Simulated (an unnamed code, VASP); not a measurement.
# SnS2 (1T-SnS2 bilayer, AA): VASP beside the unnamed code, part 2 of 2

Wanted: the spread between two codes on one cell, functional and k mesh. Of the first pair: The structure shown is the start of the unnamed-code relaxation below; VASP solves that cell, so the two are compared at the walk's first step.

VASP 6.6.1 and the unnamed code.

So far: Starting point; the unnamed code: relaxation, PBEsol with D3(BJ).

## 3. VASP: single point, PBEsol with D3(BJ), start cell, pair 1

Level of this step: PBEsol with D3(BJ); plane waves and PAW (S, Sn_d) (VASP).

The same cell, functional, mesh and smearing now go to VASP, with its own data sets.

Lines of VASP's logs that name or quote its potential files are left out.

Contents of INCAR:

```
SYSTEM = SnS2
PREC = Accurate
ENCUT = 400
EDIFF = 1E-06
NELM = 120
ISMEAR = -1
SIGMA = 0.05
LREAL = .FALSE.
ALGO = Normal
GGA = PS
IVDW = 12
NBANDS = 32
LORBIT = 11
LWAVE = .FALSE.
LCHARG = .FALSE.
ISIF = 2
LDIPOL = .TRUE.
IDIPOL = 3
DIPOL = 0.5 0.5 0.5
LVHAR = .TRUE.
LASPH = .TRUE.
GGA_COMPAT = .FALSE.
EFERMI = MIDGAP
NELMDL = -8
KPAR = 2
```

Contents of POSCAR:

```
SnS2
1.0
    3.7000000000      0.0000000000      0.0000000000
   -1.8500000000      3.2042940000      0.0000000000
    0.0000000000      0.0000000000     44.2303340000
S Sn
4 2
Direct
    0.6666666667      0.3333333333      0.4250476607
    0.3333333333      0.6666666667      0.4660866228
    0.6666666667      0.3333333333      0.5339133772
    0.3333333333      0.6666666667      0.5749523393
    0.0000000000      0.0000000000      0.4455671305
    0.0000000000      0.0000000000      0.5544328469
```

Contents of KPOINTS:

```
Automatic mesh
0
Gamma
12 12 1
0 0 0
```

PAW data sets: S and Sn_d (PBE family, release 64).

The run is started by

```bash
> mpirun -np 2 vasp_std
```

Numbers of over 12 decimals in the logs are rounded to 6 here.

What it wrote:

```text
[banner, memory and clock lines left out]
running    2 mpi-ranks, on    1 nodes
 distrk:  each k-point on    1 cores,    2 groups
 distr:  one band on    1 cores,    1 groups

 POSCAR found type information on POSCAR S Sn
 POSCAR found :  2 types and       6 ions
|                                                                             |
|               ----> ADVICE to this user running VASP <----                  |
|                                                                             |
|     You enforced a specific xc type in the INCAR file but a different       |
|     [... a line on the potential file left out ...]
|     I HOPE YOU KNOW WHAT YOU ARE DOING!                                     |
|                                                                             |

 LDA part: xc-table for (Slater+PW92), standard interpolation
 POSCAR, INCAR and KPOINTS ok, starting setup
 FFT: planning ... GRIDC
 FFT: planning ... GRID_SOFT
 FFT: planning ... GRID
 WAVECAR not read
 entering main loop
       N       E                     dE             d eps       ncg     rms          rms(c)
DAV:   1     0.418833485488E+03    0.41883E+03   -0.20158E+04  1520   0.110E+03
DAV:   2     0.338480588643E+02   -0.38499E+03   -0.37916E+03  1680   0.275E+02
DAV:   3    -0.211938491658E+02   -0.55042E+02   -0.54342E+02  1464   0.131E+02
DAV:   4    -0.235724533775E+02   -0.23786E+01   -0.23703E+01  1648   0.305E+01
DAV:   5    -0.236422849534E+02   -0.69832E-01   -0.69812E-01  1840   0.468E+00
DAV:   6    -0.236437210054E+02   -0.14361E-02   -0.14359E-02  1840   0.620E-01
DAV:   7    -0.236437491566E+02   -0.28151E-04   -0.28150E-04  1888   0.906E-02
DAV:   8    -0.236437498044E+02   -0.64782E-06   -0.64781E-06  1528   0.127E-02    0.208E+01
DAV:   9    -0.221547500221E+02    0.14890E+01   -0.25716E+00  1704   0.176E+01    0.132E+01
DAV:  10    -0.220163022718E+02    0.13845E+00   -0.21496E+00  1936   0.993E+00    0.198E+00
DAV:  11    -0.219483391667E+02    0.67963E-01   -0.56196E-01  1608   0.726E+00    0.108E+00
DAV:  12    -0.219502260975E+02   -0.18869E-02   -0.23121E-02  1568   0.944E-01    0.698E-01
DAV:  13    -0.219499492115E+02    0.27689E-03   -0.61054E-03  1800   0.102E+00    0.682E-01
DAV:  14    -0.219498920051E+02    0.57206E-04   -0.11605E-03  1688   0.234E-01    0.469E-01
[...]
DAV:  23    -0.219499096423E+02   -0.24087E-04   -0.17844E-06  1136   0.965E-03    0.103E-02
DAV:  24    -0.219499275745E+02   -0.17932E-04   -0.11956E-06  1128   0.454E-03    0.439E-03
DAV:  25    -0.219499319055E+02   -0.43310E-05   -0.99444E-08  1048   0.250E-03    0.335E-03
DAV:  26    -0.219499386412E+02   -0.67357E-05   -0.82121E-08  1000   0.134E-03    0.101E-03
DAV:  27    -0.219499400047E+02   -0.13635E-05   -0.26040E-08  1024   0.865E-04    0.122E-03
DAV:  28    -0.219499424536E+02   -0.24489E-05   -0.10395E-07  1000   0.248E-03    0.200E-03
DAV:  29    -0.219499436242E+02   -0.11706E-05   -0.40477E-08  1000   0.157E-03    0.160E-03
DAV:  30    -0.219499437646E+02   -0.14047E-06   -0.74723E-09   992   0.494E-04
   1 F= -.23495008E+02 E0= -.23495007E+02  d E =-.205379E-06
```

OUTCAR, selected parts (step 3):

```text
ion  position               nearest neighbor table
   1  0.667  0.333  0.425-   5 2.32   5 2.32   5 2.32
   2  0.333  0.667  0.466-   5 2.32   5 2.32   5 2.32
   3  0.667  0.333  0.534-   6 2.32   6 2.32   6 2.32
   4  0.333  0.667  0.575-   6 2.32   6 2.32   6 2.32
   5  0.000  0.000  0.446-   1 2.32   1 2.32   1 2.32   2 2.32   2 2.32   2 2.32
   6  0.000  0.000  0.554-   3 2.32   3 2.32   3 2.32   4 2.32   4 2.32   4 2.32

  LATTYP: Found a hexagonal cell.
 ALAT       =     3.7000000000
 C/A-ratio  =    11.9541443243

 Subroutine GETGRP returns: Found 12 space group operations
 (whereof 12 operations were pure point group operations)

The static configuration has the point symmetry D_3d.

 Found     19 irreducible k-points:

   k-points           NKPTS =     19   k-points in BZ     NKDIM =     19   number of bands    NBANDS=     32

   dimension x,y,z NGX =    24 NGY =   24 NGZ =  294
   dimension x,y,z NGXF=    48 NGYF=   48 NGZF=  588

   ENCUT  =  400.0 eV  29.40 Ry    5.42 a.u.   6.03  6.03 72.13*2*pi/ulx,y,z

   NELECT =      52.0000    total number of electrons

 k-points in reciprocal lattice and weights: Automatic mesh
   0.00000000  0.00000000  0.00000000       0.007
   0.08333333  0.00000000  0.00000000       0.042
   0.16666667  0.00000000  0.00000000       0.042
   0.25000000  0.00000000  0.00000000       0.042
   0.33333333  0.00000000  0.00000000       0.042
   0.41666667  0.00000000  0.00000000       0.042
   0.50000000  0.00000000  0.00000000       0.021
   0.08333333  0.08333333  0.00000000       0.042
   0.16666667  0.08333333  0.00000000       0.083
[...]
0.33333333  0.25000000  0.00000000       0.083
   0.33333333  0.33333333  0.00000000       0.014

 dipolmoment           0.000000      0.000000      0.000007 electrons x Angstroem

 average (electrostatic) potential at core
       1 -93.9997       2 -94.0042       3 -94.0042       4 -93.9997       5-109.6854
       6-109.6854

 E-fermi :  -2.2315

 k-point     1 :       0.0000    0.0000    0.0000
  band No.  band energies     occupation
    ...
     22      -5.4870      2.00000
     23      -5.4270      2.00000
     24      -5.4270      2.00000
     25      -4.8157      2.00000
     26      -4.0968      2.00000
     27      -1.6581      0.00002
     28      -1.3316      0.00000
     29       0.3717      0.00000
     30       0.4336      0.00000
     31       1.2463      0.00000
    ...

 k-point     2 :       0.0833    0.0000    0.0000
  band No.  band energies     occupation
    ...
     22      -5.2637      2.00000
     23      -4.8909      2.00000
     24      -4.8433      2.00000
     25      -4.1973      2.00000
     26      -3.6529      2.00000
     27      -1.1360      0.00000
     28      -0.9508      0.00000
     29       0.4095      0.00000
     30       0.4491      0.00000
     31       1.2863      0.00000
    ...

 k-point     3 :       0.1667    0.0000    0.0000
  band No.  band energies     occupation
    ...
     22      -5.2109      2.00000
     23      -4.3232      2.00000
     24      -4.2409      2.00000
     25      -3.7105      2.00000
     26      -3.1683      2.00000
     27      -0.5342      0.00000
     28      -0.4511      0.00000
     29       0.4435      0.00000
     30       0.6560      0.00000
     31       1.6778      0.00000
    ...

 Edisp (eV)   -1.54506

  Total      33.36463    33.36463    20.29936     0.00000     0.00000    -0.00000
  in kB     101.93951   101.93952    62.02099     0.00000     0.00000    -0.00000
  external pressure =       88.63 kB  Pullay stress =        0.00 kB

  energy-cutoff  :      400.00
  volume of cell :      524.39
      direct lattice vectors                 reciprocal lattice vectors
     3.700000000  0.000000000  0.000000000     0.270270270  0.156040613  0.000000000
    -1.850000000  3.204294000  0.000000000     0.000000000  0.312081226  0.000000000
     0.000000000  0.000000000 44.230334000     0.000000000  0.000000000  0.022608918

 POSITION                                       TOTAL-FORCE (eV/Angst)
 -----------------------------------------------------------------------------------
      1.85000      1.06810     18.80000         0.000000      0.000000     -5.717132
     -0.00000      2.13620     20.61517        -0.000000      0.000000      5.728614
      1.85000      1.06810     23.61517         0.000000      0.000000     -5.728614
     -0.00000      2.13620     25.43033        -0.000000     -0.000000      5.717132
      0.00000      0.00000     19.70758         0.000000      0.000000      0.076917
      0.00000      0.00000     24.52275        -0.000000     -0.000000     -0.076917
 -----------------------------------------------------------------------------------
    total drift:                                0.000000     -0.000000      0.001233

  FREE ENERGIE OF THE ION-ELECTRON SYSTEM (eV)
  ---------------------------------------------------
  free  energy   TOTEN  =       -23.4950075931 eV

  energy  without entropy=      -23.4950073878  energy(sigma->0) =      -23.49500749

 vacuum level on the upper side and lower side of the slab         2.828         2.828

 total charge
# of ion       s       p       d       tot
------------------------------------------
    1        1.355   2.511   0.000   3.866
    2        1.356   2.509   0.000   3.865
    3        1.356   2.509   0.000   3.865
    4        1.355   2.511   0.000   3.866
    5        1.028   1.425  10.382  12.835
    6        1.028   1.425  10.382  12.835
--------------------------------------------------
tot          7.480  12.888  20.765  41.132

[... 3 further parts left out ...]
```

## 4. Side by side

Known differences besides the potentials themselves: the unnamed code cuts the interaction across the vacuum, VASP repeats the sheet with a dipole correction (LDIPOL); the cutoff is 420 eV in the unnamed code and 400 eV in VASP; the unnamed code makes its cores anew for this functional, VASP keeps those of its PBE data sets. Total energies have different zeros and are not compared.

Forces (eV/Å; atoms numbered as in POSCAR):

```csv
atom,"unnamed code x, y, z","VASP x, y, z"
S1,"0.000, 0.000, -5.719","0.000, 0.000, -5.717"
S2,"0.000, 0.000, 5.732","0.000, 0.000, 5.729"
S3,"0.000, 0.000, -5.732","0.000, 0.000, -5.729"
S4,"0.000, 0.000, 5.719","0.000, 0.000, 5.717"
Sn5,"0.000, 0.000, 0.078","0.000, 0.000, 0.077"
Sn6,"0.000, 0.000, -0.078","0.000, 0.000, -0.077"
```

The forces differ by 1.3 meV/Å r.m.s., which is 0.0 % of the r.m.s. force of 2.698 eV/Å (both taken over all components). Where the cell holds vacuum, a pressure given here is an average over it and none of the material.

## 5. The unnamed code: relaxation, PBEsol with D3(BJ)

This run makes the geometry at which the two programs are then compared.

The structure compared here is the end of the unnamed-code relaxation.

This is the run of step 2 again, met here at its other cell.

## 6. VASP: single point, PBEsol with D3(BJ), relaxed cell, pair 2

The same cell, functional, mesh and smearing now go to VASP, with its own data sets.

INCAR is that of step 3.

Contents of POSCAR:

```
SnS2
1.0
    3.6222486570      0.0000000000      0.0000000000
   -1.8111243285      3.1369593558      0.0000000000
    0.0000000000      0.0000000000     44.2303336865
S Sn
4 2
Direct
    0.6666666667      0.3333333333      0.4035060912
    0.3333333333      0.6666666667      0.4703341043
    0.6666666667      0.3333333333      0.5296658957
    0.3333333333      0.6666666667      0.5964939088
    0.0000000000      0.0000000000      0.4369309284
    0.0000000000      0.0000000000      0.5630690716
```

KPOINTS is that of step 3.

The run is started by

```bash
> mpirun -np 2 vasp_std
```

What it wrote:

```text
[banner, memory and clock lines left out]
running    2 mpi-ranks, on    1 nodes
[...]
[... a notice as in an earlier step ...]

 LDA part: xc-table for (Slater+PW92), standard interpolation
 POSCAR, INCAR and KPOINTS ok, starting setup
[...]
entering main loop
       N       E                     dE             d eps       ncg     rms          rms(c)
DAV:   1     0.401257802635E+03    0.40126E+03   -0.19911E+04  1488   0.111E+03
DAV:   2     0.250454948189E+02   -0.37621E+03   -0.36921E+03  1640   0.273E+02
DAV:   3    -0.270579525825E+02   -0.52103E+02   -0.51665E+02  1432   0.125E+02
DAV:   4    -0.293291172492E+02   -0.22712E+01   -0.22642E+01  1680   0.299E+01
[...]
DAV:  24    -0.284704472070E+02   -0.58544E-05   -0.10906E-07   984   0.145E-03    0.660E-04
DAV:  25    -0.284704487555E+02   -0.15485E-05   -0.34497E-08   976   0.802E-04    0.298E-04
DAV:  26    -0.284704494165E+02   -0.66100E-06   -0.78033E-09   920   0.467E-04
   1 F= -.29917043E+02 E0= -.29917043E+02  d E =-.112551E-06
```

Parts of OUTCAR (step 6):

```text
 Edisp (eV)   -1.44659

  Total      -0.05651    -0.05651    -0.03546     0.00000     0.00000     0.00000
  in kB      -0.18015    -0.18015    -0.11305     0.00000     0.00000     0.00000
  external pressure =       -0.16 kB  Pullay stress =        0.00 kB

 POSITION                                       TOTAL-FORCE (eV/Angst)
 -----------------------------------------------------------------------------------
      1.81112      1.04565     17.84721         0.000000      0.000000     -0.001215
     -0.00000      2.09131     20.80303         0.000000      0.000000     -0.002498
      1.81112      1.04565     23.42730        -0.000000      0.000000      0.002498
     -0.00000      2.09131     26.38312        -0.000000     -0.000000      0.001215
      0.00000      0.00000     19.32560        -0.000000     -0.000000      0.000189
      0.00000      0.00000     24.90473         0.000000      0.000000     -0.000189
 -----------------------------------------------------------------------------------
    total drift:                               -0.000000      0.000000      0.000000

  FREE ENERGIE OF THE ION-ELECTRON SYSTEM (eV)
  ---------------------------------------------------
  free  energy   TOTEN  =       -29.9170427055 eV

  energy  without entropy=      -29.9170425930  energy(sigma->0) =      -29.91704265

[... 1 part as in an earlier step ...]

[... 2 further parts left out ...]
[key lines of the parts left out:]
E-fermi :  -2.8269
```

## 7. Differences

Compared:

```csv
quantity,unnamed code,VASP,difference
gap on the k mesh (eV),1.460,1.460,0.000
```

The largest component of a force difference here is 2 meV/Å. A gap on the mesh is an upper bound, since the band edges may lie between its points. Where the cell holds vacuum, a pressure given here is an average over it and none of the material.

## 8. Summary of results

| Property | Result |
| --- | --- |
| r.m.s. force difference (single point, PBEsol with D3(BJ), start cell, pair 1) | 0.050 % of the r.m.s. force |
| difference in gap on the k mesh (single point, PBEsol with D3(BJ), relaxed cell, pair 2) | 1.9e-4 eV |

**Reading.** The r.m.s. force difference is 0.050 % of the r.m.s. force (single point, PBEsol with D3(BJ), start cell, pair 1), within the 3 % picked in this series as the mark of a large difference. Such differences can come from data sets, numerical settings and the points named under the comparisons, not from the functional's error against experiment.

[Lines on the potential files, build, host, timing and source positions are cut from VASP's logs without a mark.]

[Logs are printed without paths, hosts, clocks, repeated set-up lines and the standing remarks that a program may print on its own settings, such as how far it seeks lower states.]

[Hosts, paths, dates, database ids (printed as entryN), source tags and the programs' standing remarks are cut or masked in the printed files.]

[VASP runs that did not converge can be left out without a line of their own.]
